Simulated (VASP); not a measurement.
# BaMgH4 (P6/mmm) in VASP: a series of runs

Runs on BaMgH4. Level: PBEsol. Tasks: single point, relaxation of cell and atoms.

Program: VASP 6.6.1. These are calculated values, not measurements. Logs are shortened: lines on timing, memory, paths and dates and some standing lists are left out, and cuts for length are marked.

## (1) The cell of the first run

The structure is hexagonal, space group P6/mmm (No. 191). The conventional cell has a = 5.214 Å, b = 5.214 Å, c = 7.018 Å, α = 90.00°, β = 90.00°, γ = 120.00°. Within 4.0 Å of Ba (site symmetry 6/mmm) lie 18 H at 3.01 to 3.29 Å and 2 Ba at 3.51 Å. Within 4.0 Å of Ba (site symmetry 6/mmm) lie 12 H at 3.01 Å and 6 Mg at 3.01 Å and 2 Ba at 3.51 Å. Mg (site symmetry -6m2) has 6 H at 2.13 Å within 2.8 Å. H (site symmetry -6m2) has 9 H at 2.51 to 3.01 Å and 3 Ba at 3.01 Å within 3.3 Å. H (site symmetry 2mm) has 2 Mg at 2.13 Å and 6 H at 2.51 to 2.61 Å within 2.8 Å.

## (2) Single point, PBEsol

INCAR reads:

```
PREC = Accurate
ENCUT = 520
EDIFF = 1E-6
ISMEAR = 0
SIGMA = 0.1
LREAL = F
LASPH = T
NELM = 100
ALGO = Normal
ISIF = 2
LWAVE = F
LCHARG = F
GGA = PS
NBANDS = 28
```

KPOINTS reads:

```
regular mesh
0
Gamma
  6 6 4
```

POSCAR reads:

```
BaMgH4
1.0
    5.2144479769      0.0000000000      0.0000000000
   -2.6072239884      4.5158444147      0.0000000000
    0.0000000000      0.0000000000      7.0178021956
Ba Mg H
2 2 8
Direct
    0.0000000000      0.0000000000      0.0000000000
    0.0000000000      0.0000000000      0.5000000000
    0.3333333333      0.6666666667      0.5000000000
    0.6666666667      0.3333333333      0.5000000000
    0.3333333333      0.6666666667      0.0000000000
    0.6666666667      0.3333333333      0.0000000000
    0.5000000000      0.0000000000      0.2860000000
    0.5000000000      0.5000000000      0.2860000000
    0.0000000000      0.5000000000      0.2860000000
    0.0000000000      0.5000000000      0.7140000000
    0.5000000000      0.5000000000      0.7140000000
    0.5000000000      0.0000000000      0.7140000000
```

Potentials or basis: VASP PAW PBE potentials, release 64 (Ba_sv, Mg, H).

Command:

```
> cat potpaw_PBE.64/Ba_sv/POTCAR potpaw_PBE.64/Mg/POTCAR potpaw_PBE.64/H/POTCAR > POTCAR
> mpirun -np 1 vasp_std > vasp.out
```

OUTCAR:

```text
PREC = Accurate
   ENCUT = 520
   EDIFF = 1E-6
   ISMEAR = 0
   LREAL = F
   LASPH = T
   NELM = 100
   ISIF = 2
   GGA = PS

 ion  position               nearest neighbor table
   1  0.000  0.000  0.000-   2 3.51   2 3.51
   2  0.000  0.000  0.500-   3 3.01   4 3.01   3 3.01   4 3.01   4 3.01   3 3.01   1 3.51   1 3.51

   3  0.333  0.667  0.500-   7 2.13  12 2.13  10 2.13   9 2.13  11 2.13   8 2.13   2 3.01   4 3.01
                             4 3.01   2 3.01   2 3.01   4 3.01
   4  0.667  0.333  0.500-   7 2.13  12 2.13  10 2.13   9 2.13  11 2.13   8 2.13   2 3.01   3 3.01
                             3 3.01   2 3.01   2 3.01   3 3.01
   5  0.333  0.667  0.000-
   6  0.667  0.333  0.000-
   7  0.500  0.000  0.286-   3 2.13   4 2.13
   8  0.500  0.500  0.286-   3 2.13   4 2.13
   9  0.000  0.500  0.286-   3 2.13   4 2.13
  10  0.000  0.500  0.714-   3 2.13   4 2.13
  11  0.500  0.500  0.714-   3 2.13   4 2.13
  12  0.500  0.000  0.714-   3 2.13   4 2.13

  LATTYP: Found a hexagonal cell.
 ALAT       =     5.2144479769
 C/A-ratio  =     1.3458379922

  Lattice vectors:

 A1 = (   5.2144479769,   0.0000000000,   0.0000000000)
 A2 = (  -2.6072239884,   4.5158444147,   0.0000000000)
 A3 = (   0.0000000000,   0.0000000000,   7.0178021956)

Analysis of symmetry for initial positions (statically):
=====================================================================
 Subroutine PRICEL returns:
 Original cell was already a primitive cell.

 Routine SETGRP: Setting up the symmetry group for a
 hexagonal supercell.

 Subroutine GETGRP returns: Found 24 space group operations
 (whereof 24 operations were pure point group operations)
 out of a pool of 24 trial point group operations.

The static configuration has the point symmetry D_6h.

Analysis of symmetry for dynamics (positions and initial velocities):
=====================================================================
 Subroutine PRICEL returns:
 Original cell was already a primitive cell.

 Routine SETGRP: Setting up the symmetry group for a
 hexagonal supercell.

 Subroutine GETGRP returns: Found 24 space group operations
 (whereof 24 operations were pure point group operations)
 out of a pool of 24 trial point group operations.

The dynamic configuration has the point symmetry D_6h.

 Subroutine INISYM returns: Found 24 space group operations
 (whereof 24 operations are pure point group operations),
 and found     1 'primitive' translations

----------------------------------------------------------------------------------------

                                     Primitive cell

  volume of cell :     165.2527

  direct lattice vectors                    reciprocal lattice vectors
     5.214447977  0.000000000  0.000000000     0.191774854  0.110721264  0.000000000
    -2.607223988  4.515844415  0.000000000     0.000000000  0.221442527  0.000000000
     0.000000000  0.000000000  7.017802196     0.000000000  0.000000000  0.142494754

  length of vectors
     5.214447977  5.214447977  7.017802196     0.221442527  0.221442527  0.142494754

  position of ions in fractional coordinates (direct lattice)
     0.000000000  0.000000000  0.000000000
     0.000000000  0.000000000  0.500000000
     0.333333333  0.666666667  0.500000000
     0.666666667  0.333333333  0.500000000
     0.333333333  0.666666667  0.000000000
     0.666666667  0.333333333  0.000000000
     0.500000000  0.000000000  0.286000000
     0.500000000  0.500000000  0.286000000
     0.000000000  0.500000000  0.286000000
     0.000000000  0.500000000  0.714000000
     0.500000000  0.500000000  0.714000000
     0.500000000  0.000000000  0.714000000

  ion indices of the primitive-cell ions
   primitive index   ion index
                 1           1
                 2           2
                 3           3
                 4           4
                 5           5
                 6           6
                 7           7
                 8           8
                 9           9
                10          10
                11          11
                12          12

----------------------------------------------------------------------------------------

 KPOINTS: regular mesh

Automatic generation of k-mesh.
 Grid dimensions read from file:
 generate k-points for:    6    6    4

 Generating k-lattice:

  Cartesian coordinates                     Fractional coordinates (reciprocal lattice)
     0.031962476  0.018453544  0.000000000     0.166666667  0.000000000  0.000000000
     0.000000000  0.036907088  0.000000000     0.000000000  0.166666667  0.000000000
     0.000000000  0.000000000  0.035623689     0.000000000  0.000000000  0.250000000

  Length of vectors
     0.036907088  0.036907088  0.035623689

  Shift w.r.t. Gamma in fractional coordinates (k-lattice)
     0.000000000  0.000000000  0.000000000

 Subroutine IBZKPT returns following result:
 ===========================================

 Found     21 irreducible k-points:

 Following reciprocal coordinates:
            Coordinates               Weight
  0.000000  0.000000  0.000000      1.000000
  0.166667 -0.000000  0.000000      6.000000
  0.333333 -0.000000  0.000000      6.000000
  0.500000  0.000000  0.000000      3.000000
  0.166667  0.166667  0.000000      6.000000
  0.333333  0.166667  0.000000     12.000000
[... 13 lines left out ...]
  0.333333  0.166667  0.500000     12.000000
  0.333333  0.333333  0.500000      2.000000
   k-points           NKPTS =     21   k-points in BZ     NKDIM =     21   number of bands    NBANDS=     28
   number of dos      NEDOS =    301   number of ions     NIONS =     12
   total plane-waves  NPLWV =  86400
   dimension x,y,z NGX =    40 NGY =   40 NGZ =   54
   dimension x,y,z NGXF=    80 NGYF=   80 NGZF=  108
   ions per type =               2   2   8
   NGX,Y,Z   is equivalent  to a cutoff of  12.75, 12.75, 12.79 a.u.
   NGXF,Y,Z  is equivalent  to a cutoff of  25.51, 25.51, 25.58 a.u.
 SYSTEM =  unknown system
   PREC   = accura    normal or accurate (medium, high low for compatibility)
   ISTART =      0    job   : 0-new  1-cont  2-samecut
   ICHARG =      2    charge: 1-file 2-atom 10-const
   ISPIN  =      1    spin polarized calculation?
   LNONCOLLINEAR =      F non collinear calculations
   LSORBIT =      F    spin-orbit coupling
   LASPH  =      T    aspherical Exc in radial PAW
   ENCUT  =  520.0 eV  38.22 Ry    6.18 a.u.   9.70  9.70 13.05*2*pi/ulx,y,z
   NELM   =    100;   NELMIN=  2; NELMDL= -5     # of ELM steps
   EDIFF  = 0.1E-05   stopping-criterion for ELM
   LREAL  =      F    real-space projection
   EDIFFG = 0.1E-04   stopping-criterion for IOM
   NSW    =      0    number of steps for IOM
   IBRION =     -1    ionic relax: 0-MD 1-quasi-New 2-CG
   NFREE  =      0    steps in history (QN), initial steepest desc. (CG)
   ISIF   =      2    stress and relaxation
   ISYM   =      2    0-nonsym 1-usesym 2-fastsym
   POTIM  = 0.5000    time-step for ionic-motion
   TEBEG  =    0.0;   TEEND  =   0.0 temperature during run
   PSTRESS=    0.0 pullay stress
   NELECT =      32.0000    total number of electrons
   NUPDOWN=      -1.0000    fix difference up-down
   EMIN   =  10.00;   EMAX   =-10.00  energy-range for DOS
   EFERMI =   0.00;   METHOD = LEGACY
   ISMEAR =     0;   SIGMA  =   0.10  broadening in eV -4-tet -1-fermi 0-gaus
   EFERMI_NEDOS =   21; number of points for ismear=-14 and -15
   IALGO  =     38    algorithm
   IMIX   =      4    mixing-type and parameters
     AMIX     =   0.40;   BMIX     =  1.00
     AMIX_MAG =   1.60;   BMIX_MAG =  1.00
  volume/ion in A,a.u.               =      13.77        92.93
  Fermi-wavevector in a.u.,A,eV,Ry     =   0.947128  1.789812 12.205126  0.897051
  Thomas-Fermi vector in A             =   2.075192
   LORBIT       =      0    0 simple, 1 ext, 2 COOP (PROOUT), +10 PAW based schemes
   GGA     = PS    functional components
   LHFCALC =     F    Hartree Fock is set to
   AEXX    =    0.0000 exact exchange contribution
   IVDW    =     0    specifies the selected vdW correction
   LEPSILON=     F    determine dielectric tensor
   LRPA    =     F    only Hartree local field effects (RPA)
 non-spin polarized calculation
 Gauss-broadening in eV      SIGMA  =   0.10
  energy-cutoff  :      520.00
  volume of cell :      165.25
 maximum number of plane-waves:      4464
 NGX is ok and might be reduce to    40
   NGX = 19   NGY = 19   NGZ = 27

 number of electron      32.0000006 magnetization

 Free energy of the ion-electron system (eV)
  ---------------------------------------------------
  ext. energy  EPLUGINS =         0.00000000
  ---------------------------------------------------
  free energy    TOTEN  =       -31.40543602 eV

  energy without entropy =      -31.38516598  energy(sigma->0) =      -31.39530100

 E-fermi :   1.6897     XC(G=0):  -8.8388

 val. band max:        1.6894155768   @ k =   0.3333  -0.0000   0.5000
 cond. band min:       1.6954904260   @ k =   0.0000   0.0000   0.0000
 fundamental gap:      0.0060748492
 Fermi energy:         1.6897456118

 k-point     1 :       0.0000    0.0000    0.0000
  band No.  band energies     occupation
      1     -27.3362      2.00000
      2     -26.3215      2.00000
      3     -13.1449      2.00000
      4     -12.7635      2.00000
      5     -12.7635      2.00000
      6     -11.2532      2.00000
[... 20 lines left out ...]
     27       6.4484      0.00000
     28       6.4484      0.00000

 k-point     2 :       0.1667   -0.0000    0.0000
  band No.  band energies     occupation
      1     -27.3344      2.00000
      2     -26.3207      2.00000
      3     -13.1362      2.00000
      4     -12.8175      2.00000
      5     -12.7748      2.00000
      6     -11.2619      2.00000
[... 581 lines left out ...]
 k-point    21 :       0.3333    0.3333    0.5000
  band No.  band energies     occupation
      1     -27.3189      2.00000
      2     -26.3315      2.00000
      3     -12.8963      2.00000
      4     -12.8963      2.00000
      5     -12.5946      2.00000
      6     -11.9059      2.00000
[... 20 lines left out ...]
     27       7.0078      0.00000
     28       7.0078      0.00000

------------------------ aborting loop because EDIFF is reached ----------------------------------------

  FORCE on cell =-STRESS in cart. coord.  units (eV):
  Direction    XX          YY          ZZ          XY          YZ          ZX
  --------------------------------------------------------------------------------------
  -------------------------------------------------------------------------------------
  Total       -1.0660571     -1.0660571     -4.4610203     -0.0000000     -0.0000000      0.0000000
  in kB      -10.3357649    -10.3357649    -43.2510193     -0.0000000     -0.0000000      0.0000000
  external PRESSURE =     -21.3075164 kB  Pullay stress =       0.0000000 kB

 VOLUME and BASIS-vectors are now :
 -----------------------------------------------------------------------------
  energy-cutoff  :      520.00
  volume of cell :      165.25
      direct lattice vectors                 reciprocal lattice vectors
     5.214447977  0.000000000  0.000000000     0.191774854  0.110721264  0.000000000
    -2.607223988  4.515844415  0.000000000     0.000000000  0.221442527  0.000000000
     0.000000000  0.000000000  7.017802196     0.000000000  0.000000000  0.142494754

 POSITION                                       TOTAL-FORCE (eV/Angst)
 -----------------------------------------------------------------------------------
      0.00000      0.00000      0.00000        -0.000000     -0.000000      0.000000
      0.00000      0.00000      3.50890        -0.000000     -0.000000      0.000000
     -0.00000      3.01056      3.50890         0.000000     -0.000000      0.000000
      2.60722      1.50528      3.50890        -0.000000      0.000000      0.000000
     -0.00000      3.01056      0.00000        -0.000000      0.000000      0.000000
      2.60722      1.50528      0.00000         0.000000     -0.000000      0.000000
      2.60722      0.00000      2.00709        -0.000000     -0.000000      0.981357
      1.30361      2.25792      2.00709        -0.000000      0.000000      0.981357
     -1.30361      2.25792      2.00709        -0.000000      0.000000      0.981357
     -1.30361      2.25792      5.01071        -0.000000      0.000000     -0.981357
      1.30361      2.25792      5.01071        -0.000000      0.000000     -0.981357
      2.60722      0.00000      5.01071        -0.000000      0.000000     -0.981357
 -----------------------------------------------------------------------------------
    total drift:                                0.000000     -0.000000      0.000000

  FREE ENERGIE OF THE ION-ELECTRON SYSTEM (eV)
  ---------------------------------------------------
  free  energy   TOTEN  =       -31.4054360208 eV

  energy  without entropy=      -31.3851659777  energy(sigma->0) =      -31.39530100
```

Wall time 91 s (1 thread of Intel Xeon Platinum 8488C (Sapphire Rapids), shared host); peak memory 0.33 GiB.

What came out:

```yaml
Free_energy: -31.4054 eV
Pressure: -2.1 GPa
Largest_force: 0.981 eV/Å
Band_gap_on_the_k_mesh: zero (band 16 reaches 1.92 eV, above the bottom of band 17 at 1.53 eV)
```

Forces on the atoms (eV/Å):
```
Ba   0.000  0.000  0.000
Ba   0.000  0.000  0.000
Mg   0.000  0.000  0.000
Mg   0.000  0.000  0.000
H    0.000  0.000  0.000
H    0.000  0.000  0.000
H    0.000  0.000  0.981
H    0.000  0.000  0.981
H    0.000  0.000  0.981
H    0.000  0.000 -0.981
H    0.000  0.000 -0.981
H    0.000  0.000 -0.981
```

Stress tensor (GPa, compression positive):
```
-1.03  0.00  0.00
 0.00 -1.03  0.00
 0.00  0.00 -4.33
```

Caveat: the PAW data sets were made with another functional, which shifts forces and pressure a little; spin-orbit coupling is left out, which moves the levels of the heavy elements.

[end of part 1 of 3]
